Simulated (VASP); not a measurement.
# Co3W (P3m1) in VASP: single point with PBE

Aim: the single point of Co3W with PBE.

Program: VASP 6.6.1. These are calculated values, not measurements. Logs are shortened: lines on timing, memory, paths and dates and some standing lists are left out, and cuts for length are marked.

### 1 The cell of the first run

It takes space group P3m1 (No. 156, trigonal). The conventional cell has a = 4.234 Å, b = 4.234 Å, c = 3.227 Å, α = 90.00°, β = 90.00°, γ = 120.00°. Co (site symmetry m) has 4 Co at 1.87 to 2.37 Å and 2 W at 2.30 Å within 2.5 Å. Within 3.0 Å of W (site symmetry 3m) lie 6 Co at 2.30 Å.

The cell was generated, and may not be a known phase.

### 2 Single point, PBE, collinear spin, ferromagnetic start

Input file INCAR:

```
SYSTEM = Co3W
  PREC = Accurate
  ENCUT = 600
  EDIFF = 1E-6
  ISMEAR = 0
  SIGMA = 0.1
  LREAL = .False.
  LASPH = .True.
  NELM = 200
  ALGO = Normal
  ISIF = 2
  LWAVE = .False.
  LCHARG = .True.
  ISPIN = 2
  MAGMOM = 3 3 3 0
  LORBIT = 11
  LMAXMIX = 4
  GGA = PE
  LELF = .True.
  LVHAR = .True.
  NBANDS = 32
  GGA_COMPAT = .False.
```

Input file KPOINTS:

```
Automatic mesh
0
Gamma
  6 6 6
  0 0 0
```

Input file POSCAR:

```
Co3W
1.0
    4.2338384300      0.0000000000      0.0000000000
   -2.1169192100      3.6666116300      0.0000000000
    0.0000000000      0.0000000000      3.2272946300
Co W
3 1
Direct
    0.1863430700      0.8136569300      0.7993216600
    0.1863430700      0.3726861400      0.7993216600
    0.6273138600      0.8136569300      0.7993216600
    0.6666666700      0.3333333300      0.0750919900
```

Potentials or basis: VASP PAW PBE potentials, release 64 (Co, W_sv).

Command:

```
$ cat potpaw_PBE.64/Co/POTCAR potpaw_PBE.64/W_sv/POTCAR > POTCAR
$ mpirun -np 1 vasp_std > vasp.out
```

OUTCAR:

```text
SYSTEM = Co3W
   PREC = Accurate
   ENCUT = 600
   EDIFF = 1E-6
   ISMEAR = 0
   LREAL = .False.
   LASPH = .True.
   NELM = 200
   ISIF = 2
   ISPIN = 2
   LORBIT = 11
   GGA = PE

 ion  position               nearest neighbor table
   1  0.186  0.814  0.799-   2 1.87   3 1.87   4 2.30   4 2.30   2 2.37   3 2.37   4 3.16   4 3.16

   2  0.186  0.373  0.799-   1 1.87   3 1.87   4 2.30   4 2.30   1 2.37   3 2.37   4 3.16   4 3.16

   3  0.627  0.814  0.799-   2 1.87   1 1.87   4 2.30   4 2.30   2 2.37   1 2.37   4 3.16   4 3.16

   4  0.667  0.333  0.075-   3 2.30   2 2.30   1 2.30   1 2.30   3 2.30   2 2.30   3 3.16   2 3.16
                             1 3.16   1 3.16   3 3.16   2 3.16

  LATTYP: Found a hexagonal cell.
 ALAT       =     4.2338384300
 C/A-ratio  =     0.7622621135

  Lattice vectors:

 A1 = (   4.2338384300,   0.0000000000,   0.0000000000)
 A2 = (  -2.1169192100,   3.6666116300,   0.0000000000)
 A3 = (   0.0000000000,   0.0000000000,   3.2272946300)

Analysis of symmetry for initial positions (statically):
=====================================================================
 Subroutine PRICEL returns:
 Original cell was already a primitive cell.

 Routine SETGRP: Setting up the symmetry group for a
 hexagonal supercell.

 Subroutine GETGRP returns: Found  6 space group operations
 (whereof  6 operations were pure point group operations)
 out of a pool of 24 trial point group operations.

The static configuration has the point symmetry C_3v.

Analysis of symmetry for dynamics (positions and initial velocities):
=====================================================================
 Subroutine PRICEL returns:
 Original cell was already a primitive cell.

 Routine SETGRP: Setting up the symmetry group for a
 hexagonal supercell.

 Subroutine GETGRP returns: Found  6 space group operations
 (whereof  6 operations were pure point group operations)
 out of a pool of 24 trial point group operations.

The dynamic configuration has the point symmetry C_3v.

Analysis of structural, dynamic, and magnetic symmetry:
=====================================================================
 Subroutine PRICEL returns:
 Original cell was already a primitive cell.

 Routine SETGRP: Setting up the symmetry group for a
 hexagonal supercell.

 Subroutine GETGRP returns: Found  6 space group operations
 (whereof  6 operations were pure point group operations)
 out of a pool of 24 trial point group operations.

The overall configuration has the point symmetry C_3v.

 Subroutine INISYM returns: Found  6 space group operations
 (whereof  6 operations are pure point group operations),
 and found     1 'primitive' translations

----------------------------------------------------------------------------------------

                                     Primitive cell

  volume of cell :      50.1000

  direct lattice vectors                    reciprocal lattice vectors
     4.233838430  0.000000000  0.000000000     0.236192291  0.136365683  0.000000000
    -2.116919210  3.666611630  0.000000000     0.000000000  0.272731366  0.000000000
     0.000000000  0.000000000  3.227294630     0.000000000  0.000000000  0.309857052

  length of vectors
     4.233838430  4.233838422  3.227294630     0.272731366  0.272731366  0.309857052

  position of ions in fractional coordinates (direct lattice)
     0.186343070  0.813656930  0.799321660
     0.186343070  0.372686140  0.799321660
     0.627313860  0.813656930  0.799321660
     0.666666670  0.333333330  0.075091990

  ion indices of the primitive-cell ions
   primitive index   ion index
                 1           1
                 2           2
                 3           3
                 4           4

----------------------------------------------------------------------------------------

 KPOINTS: Automatic mesh

Automatic generation of k-mesh.
 Grid dimensions read from file:
 generate k-points for:    6    6    6

 Generating k-lattice:

  Cartesian coordinates                     Fractional coordinates (reciprocal lattice)
     0.039365382  0.022727614  0.000000000     0.166666667 -0.000000000  0.000000000
     0.000000000  0.045455228  0.000000000     0.000000000  0.166666667  0.000000000
     0.000000000  0.000000000  0.051642842     0.000000000  0.000000000  0.166666667

  Length of vectors
     0.045455228  0.045455228  0.051642842

  Shift w.r.t. Gamma in fractional coordinates (k-lattice)
     0.000000000  0.000000000  0.000000000

 Subroutine IBZKPT returns following result:
 ===========================================

 Found     34 irreducible k-points:

 Following reciprocal coordinates:
            Coordinates               Weight
  0.000000  0.000000  0.000000      1.000000
  0.166667  0.000000  0.000000      6.000000
  0.333333 -0.000000  0.000000      6.000000
  0.500000 -0.000000  0.000000      3.000000
  0.166667  0.166667  0.000000      6.000000
  0.333333  0.166667  0.000000     12.000000
[... 16 lines left out ...]
  0.500000 -0.000000  0.333333      6.000000
  0.166667  0.166667  0.333333     12.000000
 [... further k-points ...]
   k-points           NKPTS =     34   k-points in BZ     NKDIM =     34   number of bands    NBANDS=     32
   number of dos      NEDOS =    301   number of ions     NIONS =      4
   total plane-waves  NPLWV =  36288
   dimension x,y,z NGX =    36 NGY =   36 NGZ =   28
   dimension x,y,z NGXF=    72 NGYF=   72 NGZF=   56
   ions per type =               3   1
   NGX,Y,Z   is equivalent  to a cutoff of  14.14, 14.14, 14.42 a.u.
   NGXF,Y,Z  is equivalent  to a cutoff of  28.27, 28.27, 28.85 a.u.
 SYSTEM =  Co3W
   PREC   = accura    normal or accurate (medium, high low for compatibility)
   ISTART =      0    job   : 0-new  1-cont  2-samecut
   ICHARG =      2    charge: 1-file 2-atom 10-const
   ISPIN  =      2    spin polarized calculation?
   LNONCOLLINEAR =      F non collinear calculations
   LSORBIT =      F    spin-orbit coupling
   LASPH  =      T    aspherical Exc in radial PAW
   ENCUT  =  600.0 eV  44.10 Ry    6.64 a.u.   8.46  8.46  6.45*2*pi/ulx,y,z
   NELM   =    200;   NELMIN=  2; NELMDL= -5     # of ELM steps
   EDIFF  = 0.1E-05   stopping-criterion for ELM
   LREAL  =      F    real-space projection
   EDIFFG = 0.1E-04   stopping-criterion for IOM
   NSW    =      0    number of steps for IOM
   IBRION =     -1    ionic relax: 0-MD 1-quasi-New 2-CG
   NFREE  =      0    steps in history (QN), initial steepest desc. (CG)
   ISIF   =      2    stress and relaxation
   ISYM   =      2    0-nonsym 1-usesym 2-fastsym
   POTIM  = 0.5000    time-step for ionic-motion
   TEBEG  =    0.0;   TEEND  =   0.0 temperature during run
   PSTRESS=    0.0 pullay stress
   NELECT =      41.0000    total number of electrons
   NUPDOWN=      -1.0000    fix difference up-down
   EMIN   =  10.00;   EMAX   =-10.00  energy-range for DOS
   EFERMI =   0.00;   METHOD = LEGACY
   ISMEAR =     0;   SIGMA  =   0.10  broadening in eV -4-tet -1-fermi 0-gaus
   EFERMI_NEDOS =   21; number of points for ismear=-14 and -15
   IALGO  =     38    algorithm
   IMIX   =      4    mixing-type and parameters
     AMIX     =   0.40;   BMIX     =  1.00
     AMIX_MAG =   1.60;   BMIX_MAG =  1.00
  volume/ion in A,a.u.               =      12.53        84.52
  Fermi-wavevector in a.u.,A,eV,Ry     =   1.531288  2.893715 31.903520  2.344843
  Thomas-Fermi vector in A             =   2.638653
   LORBIT       =     11    0 simple, 1 ext, 2 COOP (PROOUT), +10 PAW based schemes
   GGA     = PE    functional components
   LHFCALC =     F    Hartree Fock is set to
   AEXX    =    0.0000 exact exchange contribution
   IVDW    =     0    specifies the selected vdW correction
   LEPSILON=     F    determine dielectric tensor
   LRPA    =     F    only Hartree local field effects (RPA)
 spin polarized calculation
 Gauss-broadening in eV      SIGMA  =   0.10
  energy-cutoff  :      600.00
  volume of cell :       50.10
 maximum number of plane-waves:      1711
 NGX is ok and might be reduce to    36
   NGX = 17   NGY = 17   NGZ = 13

 number of electron      41.0000003 magnetization       2.3877926

 Free energy of the ion-electron system (eV)
  ---------------------------------------------------
  ext. energy  EPLUGINS =         0.00000000
  ---------------------------------------------------
  free energy    TOTEN  =       -26.52990277 eV

  energy without entropy =      -26.50110785  energy(sigma->0) =      -26.51550531

 E-fermi :  10.0409     XC(G=0): -12.9804

 val. band max:       10.0406792939   @ k =   0.0000   0.3333   0.1667
 cond. band min:      10.0474900976   @ k =   0.0000   0.0000   0.3333
 fundamental gap:      0.0068108037
 Fermi energy:        10.0409273066

 spin component 1

 k-point     1 :       0.0000    0.0000    0.0000
  band No.  band energies     occupation
      1     -63.8116      1.00000
      2     -28.1023      1.00000
      3     -28.1023      1.00000
      4     -28.0559      1.00000
      5       1.4607      1.00000
      6       3.4511      1.00000
[... 24 lines left out ...]
     31      21.1752      0.00000
     32      21.4458      0.00000

 k-point     2 :       0.1667    0.0000    0.0000
  band No.  band energies     occupation
      1     -63.8110      1.00000
      2     -28.1115      1.00000
      3     -28.1050      1.00000
      4     -28.0522      1.00000
      5       1.8497      1.00000
      6       3.5938      1.00000
[... 24 lines left out ...]
     31      21.8725      0.00000
     32      21.9122      0.00000
[... 733 lines left out ...]
     31      21.2668      0.00000
     32      21.9073      0.00000

 k-point    24 :       0.1667    0.1667    0.3333
  band No.  band energies     occupation
      1     -63.8053      1.00000
      2     -28.1839      1.00000
      3     -28.1073      1.00000
      4     -28.0988      1.00000
      5       3.7881      1.00000
      6       4.0323      1.00000
[... 24 lines left out ...]
     31      20.3872      0.00000
     32      20.8598      0.00000

 [... further k-points ...]

 spin component 2

 k-point     1 :       0.0000    0.0000    0.0000
  band No.  band energies     occupation
      1     -63.8647      1.00000
      2     -28.1823      1.00000
      3     -28.1823      1.00000
      4     -28.1111      1.00000
      5       1.5177      1.00000
      6       3.9742      1.00000
[... 24 lines left out ...]
     31      21.3758      0.00000
     32      21.5679      0.00000

 k-point     2 :       0.1667    0.0000    0.0000
  band No.  band energies     occupation
      1     -63.8642      1.00000
      2     -28.1913      1.00000
      3     -28.1850      1.00000
      4     -28.1077      1.00000
      5       1.9070      1.00000
      6       4.1067      1.00000
[... 24 lines left out ...]
     31      22.0602      0.00000
     32      22.0834      0.00000
[... 733 lines left out ...]
     31      21.4061      0.00000
     32      22.0604      0.00000

 k-point    24 :       0.1667    0.1667    0.3333
  band No.  band energies     occupation
      1     -63.8584      1.00000
      2     -28.2388      1.00000
      3     -28.1868      1.00000
      4     -28.1789      1.00000
      5       3.9537      1.00000
      6       4.5530      1.00000
[... 24 lines left out ...]
     31      20.5823      0.00000
     32      20.9990      0.00000

 [... further k-points ...]

------------------------ aborting loop because EDIFF is reached ----------------------------------------

  FORCE on cell =-STRESS in cart. coord.  units (eV):
  Direction    XX          YY          ZZ          XY          YZ          ZX
  --------------------------------------------------------------------------------------
  -------------------------------------------------------------------------------------
  Total       31.2107921     31.2107920     -0.0100228      0.0000000      0.0000000      0.0000000
  in kB      998.1080678    998.1080646     -0.3205244      0.0000014      0.0000000      0.0000000
  external PRESSURE =     665.2985360 kB  Pullay stress =       0.0000000 kB

 VOLUME and BASIS-vectors are now :
 -----------------------------------------------------------------------------
  energy-cutoff  :      600.00
  volume of cell :       50.10
      direct lattice vectors                 reciprocal lattice vectors
     4.233838430  0.000000000  0.000000000     0.236192291  0.136365683  0.000000000
    -2.116919210  3.666611630  0.000000000     0.000000000  0.272731366  0.000000000
     0.000000000  0.000000000  3.227294630     0.000000000  0.000000000  0.309857052

 POSITION                                       TOTAL-FORCE (eV/Angst)
 -----------------------------------------------------------------------------------
     -0.93350      2.98336      2.57965        -9.952208      5.745910     -2.299270
      0.00000      1.36650      2.57965        -0.000000    -11.491820     -2.299270
      0.93350      2.98336      2.57965         9.952208      5.745910     -2.299270
      2.11692      1.22220      0.24234         0.000000     -0.000000      6.897811
 -----------------------------------------------------------------------------------
    total drift:                               -0.000021      0.000012      0.000398

  FREE ENERGIE OF THE ION-ELECTRON SYSTEM (eV)
  ---------------------------------------------------
  free  energy   TOTEN  =       -26.5299027739 eV

  energy  without entropy=      -26.5011078484  energy(sigma->0) =      -26.51550531

 total charge

# of ion       s       p       d       tot
------------------------------------------
    1        0.687   0.695   7.614   8.996
    2        0.687   0.695   7.614   8.996
    3        0.687   0.695   7.614   8.996
    4        2.463   6.294   3.523  12.280
--------------------------------------------------
tot          4.523   8.379  26.366  39.268

 magnetization (x)

# of ion       s       p       d       tot
------------------------------------------
    1        0.008   0.000   0.816   0.825
    2        0.008   0.000   0.816   0.825
    3        0.008   0.000   0.816   0.825
    4       -0.002  -0.010  -0.116  -0.128
--------------------------------------------------
tot          0.023  -0.008   2.333   2.348
```

Wall time 3.2 min (1 thread of Oxide Virtual Turin-like, shared host); peak memory 0.25 GiB.

Results:

```yaml
Free_energy: -26.5299 eV
Pressure: 66.5 GPa
Largest_force: 11.720 eV/Å
Net_moment: 2.39 μB per cell
Site_moments: Co +0.82; W -0.13 μB
Valence_electrons_inside_the_program's_atomic_spheres: Co 9.00; W 12.28
```

Forces on the atoms (eV/Å):
```
Co   -9.952   5.746  -2.299
Co    0.000 -11.492  -2.299
Co    9.952   5.746  -2.299
W     0.000   0.000   6.898
```

Stress tensor (GPa, compression positive):
```
99.81  0.00  0.00
 0.00 99.81  0.00
 0.00  0.00 -0.03
```

Caveat: atoms lie so close that the PAW spheres overlap strongly, which falsifies energies and pressures; the stress differs along the axes, from -0 to 100 GPa; spin-orbit coupling is left out, which moves the levels of the heavy elements; forces of over 1 eV/Å act on the atoms, so gaps and moduli don't describe the material at rest.
